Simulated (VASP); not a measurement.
```
Tc
1.0
    1.37246    -2.37717     0.00000
    1.37246     2.37717     0.00000
    0.00000     0.00000     4.39742
Tc
2
Direct
  0.33333   0.66667   0.25000
  0.66667   0.33333   0.75000
```

Calculation: PBE GGA, VASP's PBE PAW potentials (set 64) (plane waves; VASP). Numerical set-up: 480 eV cut-off, 14×14×8 Γ-centred mesh, first-order Methfessel-Paxton smearing of 0.10 eV, potentials Tc_pv.

Each relaxation starts from this cell, which is not at zero pressure but already compressed, at about 0.8 GPa in this set-up; volume changes are counted from it. Other phases were not tried.

### Question
The cell is relaxed at 5 GPa. What happens?

### Answer
The volume per atom goes from 14.35 to 14.16 Å³ (-1.3 %), and the cell becomes a = b = 2.733 Å, c = 4.378 Å, α = β = 90.00°, γ = 120.00°, space group P6_3/mmc.

### Question
The cell is relaxed at 15 GPa. What happens?

### Answer
The volume per atom goes from 14.35 to 13.75 Å³ (-4.1 %), and the cell becomes a = b = 2.7064 Å, c = 4.3362 Å, α = β = 90.00°, γ = 120.00°, space group P6_3/mmc.

Failed runs are left out, and for metals the shear rows, which the mesh's noise covers.

The compound is Tc in the hcp structure.
